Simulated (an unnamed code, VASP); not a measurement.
# Cross-check of C between VASP and the unnamed code, part 2 of 2

Aim: how closely do two programs agree when they are given the same cell, functional and k mesh? The cell is taken from a series of runs on this material, whose earlier steps may have relaxed, scaled, displaced or heated it; both programs get it as it stands.

VASP 6.6.1 and the unnamed code.

So far. Step 2 (VASP: single point, HSE06): The run ends at a pressure of 6.80 GPa, with forces up to 6.0e-4 eV/Å.

**3. The unnamed code: single point, HSE06**

Level of this step: the unnamed code beside VASP: Kohn-Sham DFT, plane waves, HSE06 (unnamed code).

The unnamed code runs on its PAW soft_1 files.

The same cell, functional, mesh and smearing now go to the unnamed code.

File input.yaml:

```yaml
crystal:
  lattice:
    - [2.48773734, 0.0, 0.0]
    - [-1.24386867, 2.1544437344, 0.0]
    - [0.0, 0.0, 6.1622543982]
  atoms:
    - { symbol: C, position: [0.0, 0.0, 0.500117972] }
    - { symbol: C, position: [0.0, 0.0, 0.749882028] }
    - { symbol: C, position: [0.3333333333, 0.6666666667, 0.8334513054] }
    - { symbol: C, position: [0.3333333333, 0.6666666667, 0.0832153613] }
    - { symbol: C, position: [0.6666666667, 0.3333333333, 0.1667846387] }
    - { symbol: C, position: [0.6666666667, 0.3333333333, 0.4165486946] }
kpoints:
  mp_grid: { grid: [9, 9, 3] }
scf:
  occupations: { method: fermi_dirac, width: 0.02 }
hamiltonian:
  xc: hse06
  pseudopotentials: { kind: paw, paw: { folder: soft_1 } }
basis:
  ecutwfc: 600
output:
  forces: true
  stress: true
```

Started as:

```console
dft run input.yaml --threads 8 --pin off --max-ram 18432MiB --backend cpu --events-out ev --progress --plain --runs-dir out
```

Numbers of over 12 decimals in the logs are rounded to 6 here.

Log:

```text
Warning: output.stress: scf.convergence.dr2_threshold = 1e-7 eV (the SCF's general default) is looser than the 6e-10 eV advised for a printed stress (1e-10 eV for each atom of the cell: 6). What an SCF threshold leaves in a stress goes as its square root, and in the free energy as the threshold itself, and one threshold admits the most on a small cell: [figures from the program's tests cut] Set scf.convergence.dr2_threshold to 6e-10 eV or tighter. The threshold is an SCF's pass mark: one that does not reach it within its budget of iterations ends unconverged, or closes short of it on a stop that the run arms, and scf.convergence.dr2_threshold's page says what that costs each kind of run
Warning: output.stress: scf.exx.energy_threshold = 1e-6 eV is looser than the 6e-8 eV advised for a stress under a hybrid functional (1e-8 eV for each atom of the cell: 6). Every SCF of the exchange loop can meet its threshold on dr2 while the loop round them stops early: no threshold on dr2 bounds what that leaves in the stress. Set scf.exx.energy_threshold to 6e-8 eV or tighter. The threshold is the loop's pass mark: a loop that does not reach it within its budget of cycles ends unconverged, and scf.exx.energy_threshold's page has the law
Engine: dft, aarch64-unknown-linux-gnu
Pseudopotentials: kind: paw
Pseudopotential: C, paw, valence charge 4, recommended cutoff 420 eV (normal), soft_1/C.paw
Functional definition: HSE06
  parameter a = 0.25
  parameter omega = 0.11/bohr
  exchange = pbe_x - a*pbe_x_sr(omega) + a*exact_x_sr(omega)
  correlation = pbe_c
Crystal: 6 atoms, lattice volume = 33.028 Å³
Basis set: ecut = 600 eV, 1057 PW (Γ), exchange–correlation on 40×40×100 points (8 copies of the dense FFT grid, shifted against one another)
Bands: 18, of which v1, the nominal top of the filled ones, is band 12 counted from 1 (11 counted from 0)
Symmetry: 36 space group operations
Space group: R-3m (ITA 166), of the structure as read, at distance tolerance 3.2e-5 Å
k-points: 31 of 243
Non-local potential: C, projectors of the file, l = 0: 2, l = 1: 2, l = 2: 1
PAW form: soft (Blöchl's): semilocal exchange-correlation on the pseudo side does not see the compensation charge
PAW frozen core: C, regenerated for the run's functional, and the local potential with it (the file was generated under x = pbe(κ = 0.804, μ = 0.219515), c = pbe(β = 0.066725))
PAW one-centre angular grid: C, 110 points (default); XC on 64 Gauss nodes
Initial density: superposition of atomic densities (chi_scale 0.1, normalization cell)
Initial wavefunctions: pseudopotential atomic-orbital guess
Functional: x = pbe(κ = 0.804, μ = 0.219515), c = pbe(β = 0.066725), warm-up for x = pbe(κ = 0.804, μ = 0.219515) + 0.25 (exact − pbe) at short range (hse, ω = 0.207870 Å⁻¹), c = pbe(β = 0.066725); HSE06 as pw.x's `hse` composes it (authors' and Libxc's form: `xc: wpbeh`)
SCF iter   1: F=—  HF=-1506.595202 eV  |F-HF|=—  |Δ(HF+E_count)|=         —  Δρ=1.46e-1  dr2=4.97e0  ethr=1.00e-1  ⟨swp⟩=4.1  Hψ=1970  notcnv=0
preconditioner: auto → none  [insulator: Δε(μ)=4.907 eV  Ē_g=17.622 eV  σ=0.020 eV  W_gap=1.00  n_scr=4 (ndim 8)  ℏωp=31.7 eV  f_vac=0.000  D(μ)=0.00/eV (n_scr^D=0)]
SCF iter   2: F=—  HF=-1504.986572 eV  |F-HF|=—  |Δ(HF+E_count)|=    1.61e0  Δρ=6.09e-2  dr2=7.80e-1  ethr=2.07e-2  ⟨swp⟩=2.5  Hψ=1138  notcnv=0
iter 3 solved again at ethr=1.19e-5 eV; its pass at ethr=3.25e-3 eV (dr2=2.86e-3 eV) is discarded
SCF iter   3: F=—  HF=-1504.789025 eV  |F-HF|=—  |Δ(HF+E_count)|=   1.98e-1  Δρ=4.79e-3  dr2=2.50e-3  ethr=1.19e-5  ⟨swp⟩=5.5  Hψ=3162  notcnv=0  defer=21
eigensolver tolerance schedule: the retry pair's looser diagonalisation over-reported the residual by 0.14 of it (diagonalisation noise at 0.14 of the residual, at the tolerance the schedule requests for it); recorded, not acted on — ethr = c·dr2/N_el stays at c = 1.0e-1
SCF iter   4: F=-1504.791501 eV  HF=-1504.791487 eV  |F-HF|=1.48e-5  |Δ(HF+E_count)|=   2.46e-3  Δρ=3.07e-4  dr2=1.38e-5  ethr=1.04e-5  ⟨swp⟩=3.5  Hψ=1230  notcnv=0  defer=4
SCF 1 stopped early in 4 iterations: F = -1504.791501 eV  dr2 = 1.38e-5
  greatest PAW one-centre occupation: 0.651 electrons in one spin orbital (limit 2), on the C atom at site 5 (counted from 0), in its partial waves of l = 0
Initial density: handed on by an earlier stage of this run
Initial wavefunctions: those handed on with the density
Functional: x = pbe(κ = 0.804, μ = 0.219515) + 0.25 (exact − pbe) at short range (hse, ω = 0.207870 Å⁻¹), c = pbe(β = 0.066725); HSE06 as pw.x's `hse` composes it (authors' and Libxc's form: `xc: wpbeh`)
Exchange kernel: α = 0.2500, screened, ω = 0.2079 Å⁻¹, Wigner–Seitz truncation, v(0) = 1045.3427 eV·Å³, q-mesh 9×9×3, nearest image of the exchange supercell L = 18.49 Å, pair-density grid 15×15×36, without the augmentation charges, whose exchange is taken in its separable form by FFT convolution over the k-point mesh (sized by the pseudopotential files, 18×18×50 at the most), smooth part of the exact exchange by density-matrix convolution
Frozen-core exchange: fock
SCF iter   1: F=—  HF=-1505.297396 eV  |F-HF|=—  |Δ(HF+E_count)|=         —  Δρ=1.01e-2  dr2=1.37e-2  ethr=5.75e-7  ⟨swp⟩=8.5  Hψ=3193  notcnv=0
preconditioner: auto → none  [insulator: Δε(μ)=5.322 eV  Ē_g=19.787 eV  σ=0.020 eV  W_gap=1.00  n_scr=4 (ndim 8)  ℏωp=31.7 eV  f_vac=0.000  D(μ)=0.00/eV (n_scr^D=0)]
SCF iter   2: F=—  HF=-1505.290579 eV  |F-HF|=—  |Δ(HF+E_count)|=   6.82e-3  Δρ=1.76e-3  dr2=5.25e-4  ethr=5.75e-7  ⟨swp⟩=4.0  Hψ=2034  notcnv=0
SCF iter   3: F=—  HF=-1505.296686 eV  |F-HF|=—  |Δ(HF+E_count)|=   6.11e-3  Δρ=7.32e-4  dr2=4.69e-5  ethr=5.75e-7  ⟨swp⟩=4.5  Hψ=1943  notcnv=0
SCF iter   4: F=—  HF=-1505.296675 eV  |F-HF|=—  |Δ(HF+E_count)|=   1.13e-5  Δρ=5.77e-5  dr2=3.31e-6  ethr=1.86e-7  ⟨swp⟩=2.0  Hψ=941  notcnv=0
SCF iter   5: F=-1505.296726 eV  HF=-1505.296726 eV  |F-HF|=1.60e-7  |Δ(HF+E_count)|=   5.07e-5  Δρ=5.70e-5  dr2=3.96e-7  ethr=1.28e-9  ⟨swp⟩=4.9  Hψ=2104  notcnv=0
SCF 2 stopped early in 5 iterations: F = -1505.296726 eV  dr2 = 3.96e-7
  Residual-converged pass: ⟨swp⟩=2.9  Hψ=1036  notcnv=0  max |occ|·‖R‖ = 6.7e-6 eV (tolerance 6.7e-6 eV)  dr2=3.95e-7  dr2_onsite=5.69e-9  max |Δocc| = 0.0e0
  greatest PAW one-centre occupation: 0.654 electrons in one spin orbital (limit 2), on the C atom at site 5 (counted from 0), in its partial waves of l = 0
hybrid outer 1: dexx = +6.471e-3 eV, tail = 1.18e-5 eV
Exchange kernel: α = 0.2500, screened, ω = 0.2079 Å⁻¹, Wigner–Seitz truncation, v(0) = 1045.3427 eV·Å³, q-mesh 9×9×3, nearest image of the exchange supercell L = 18.49 Å, pair-density grid 15×15×36, without the augmentation charges, whose exchange is taken in its separable form by FFT convolution over the k-point mesh (sized by the pseudopotential files, 18×18×50 at the most), smooth part of the exact exchange by density-matrix convolution
Frozen-core exchange: fock
SCF iter   1: F=—  HF=-1505.296624 eV  |F-HF|=—  |Δ(HF+E_count)|=         —  Δρ=2.60e-5  dr2=1.06e-7  ethr=2.46e-7  ⟨swp⟩=4.1  Hψ=1433  notcnv=0
preconditioner: auto → none  [insulator: Δε(μ)=5.384 eV  Ē_g=19.803 eV  σ=0.020 eV  W_gap=1.00  n_scr=4 (ndim 8)  ℏωp=31.7 eV  f_vac=0.000  D(μ)=0.00/eV (n_scr^D=0)]
SCF iter   2: F=—  HF=-1505.296624 eV  |F-HF|=—  |Δ(HF+E_count)|=   1.51e-7  Δρ=1.11e-5  dr2=8.65e-9  ethr=3.93e-10  ⟨swp⟩=4.2  Hψ=1473  notcnv=0  defer=2
SCF iter   3: F=-1505.296624 eV  HF=-1505.296624 eV  |F-HF|=1.34e-9  |Δ(HF+E_count)|=   3.79e-9  Δρ=4.96e-6  dr2=1.28e-9  ethr=2.97e-11  ⟨swp⟩=3.4  Hψ=1204  notcnv=0  defer=11
SCF 3 converged in 3 iterations: F = -1505.296624 eV  dr2 = 1.28e-9
  Residual-converged pass: ⟨swp⟩=3.0  Hψ=1079  notcnv=0  max |occ|·‖R‖ = 7.7e-7 eV (tolerance 7.7e-7 eV)  dr2=1.28e-9  dr2_onsite=3.54e-10  max |Δocc| = 0.0e0
hybrid outer 2: dexx = +1.576e-7 eV, tail = 5.40e-9 eV, Δε = 2.16e-3 eV (about 4.90e-5 eV left of the loop's levels), ΔF = 2.65e-4 eV/Å (tail 1.12e-4)
hybrid SCF converged: 2 outer / 8 inner (+4 warm-up), last move |dexx| = 1.58e-7 eV, tail = 5.40e-9 eV
Stability not checked: this state was not tested for a lower state beside it, because the functional holds exact exchange (a hybrid, or Hartree-Fock), whose exchange loop this test does not read (fock_operator; see scf.lower_state_search)
Free energy (F): -1505.296624 eV
Frozen-core exchange: fock
Harris-Foulkes:  -1505.296624 eV  (|F-HF|=1.34e-9)
Internal energy: -1505.296624 eV  (E = F + TS)
E sigma→0 (E₀):  -1505.296624 eV
Fermi energy:    15.964109 eV
--- Per-component energies (eV) ---
  E_band       = 77.449620
  E_kinetic    = 544.669257
  E_local      = -319.977294  (includes V_loc(G=0)·N_el)
  E_nonlocal   = 135.243761
  E_hartree    = 77.310632
  E_xc         = -233.349798
  E_vxc        = -285.347476  (∫ρ·V_xc dr)
  E_exx        = -55.396170  (= α·E_x^exact, valence–valence)
  E_paw        = -599.367620  (= ΣΔE_a)
  E_vpaw       = -40.967483  (= ΣTr[D̂ρ^β])
  E_aug_tail   = 0.000028  (compensation charges beyond the density's cutoff)
  E_ewald      = -1054.326111
  E_core_change = -0.103309  (= ΣΔE_core)
  E_smearing   = -0.000000  (= −TS)
  E_closure    = 0.000000  (closes the sum)
  Σ components = -1505.296624   (vs F -1505.296624, Δ=0.00e0)
--- Forces (eV/Å), atoms counted from 1 ---
  atom   1  C     -0.00000000     0.00000000    -0.00505559
  atom   2  C     -0.00000000    -0.00000000     0.00505559
  atom   3  C     -0.00000000     0.00000000    -0.00505559
  atom   4  C     -0.00000000    -0.00000000     0.00505559
  atom   5  C      0.00000000     0.00000000    -0.00505559
  atom   6  C      0.00000000    -0.00000000     0.00505559
  max |Σ_I F_I| component: 2.47e-17 eV/Å
--- Stress (GPa, compression-positive) ---
       10.411479       0.000000       0.000000
        0.000000      10.411479      -0.000000
        0.000000      -0.000000      -3.548393
  P = ⅓ Tr σ = 5.7582 GPa (57.582 kbar)
--- Band table (eV; the first three rows and the last of 31) ---
  k-point 0: bands = [... 8 lower, 10.7670, 13.2389, 13.2826, 13.2826, 20.1061, 20.4492, 20.4492]
  k-point 1: bands = [... 8 lower, 11.6588, 11.6588, 12.7225, 12.7225, 21.1940, 21.1940, 21.4522]
  k-point 2: bands = [... 8 lower, 10.8932, 11.4583, 12.4433, 12.8619, 20.4784, 21.4824, 21.5055]
  k-point 30: bands = [... 8 lower, 3.9659, 7.0602, 7.0602, 7.0602, 22.4068, 22.4068, 22.4068]
  guard bands above this table: 3 of the run's 18 bands. The solve was not asked for them (output.publish_guard_bands: true or output.eigenvalues: true publishes all)
```

Together with a second run for the bands (not shown), it took 7.6 min on 8 threads of Arm Neoverse N1, shared host.

The run ends at a pressure of 5.76 GPa, with forces up to 0.0051 eV/Å.

**4. Differences**

Known differences besides the potentials themselves: exact exchange at q = 0 is treated differently, which shows on coarse meshes; VASP keeps PBE cores, the unnamed code makes them for the functional; the cutoff is 600 eV in the unnamed code and 520 eV in VASP; VASP takes a coarser grid for exact exchange (PRECFOCK = Fast). Total energies have different zeros and are not compared.

Both answers:

| quantity | unnamed code | VASP | difference |
| --- | --- | --- | --- |
| pressure (GPa) | 5.76 | 6.80 | -1.04 |
| gap on the k mesh (eV) | 5.384 | 5.372 | +0.012 |

The largest component of a force difference here is 4 meV/Å. A gap on the mesh is an upper bound, since the band edges may lie between its points.

**5. Outcome**

```json
{
 "difference in pressure (single point, HSE06)": "-1.0 GPa"
}
```

**Reading.** The difference in pressure is -1.0 GPa (single point, HSE06), at about the 1 GPa picked in this series as the mark of a large difference. What causes the difference of the single point, HSE06 pair stays open here. Such differences can come from data sets, numerical settings and the points named under the comparisons, not from the functional's error against experiment.

[Lines on the potential files, build, host, timing and source positions are cut from VASP's logs without a mark.]

[Logs are printed without paths, hosts, clocks, repeated set-up lines and the standing remarks that a program may print on its own settings, such as how far it seeks lower states.]

[Hosts, paths, dates, database ids (printed as entryN), source tags and the programs' standing remarks are cut or masked in the printed files.]

[VASP runs that did not converge can be left out without a line of their own.]
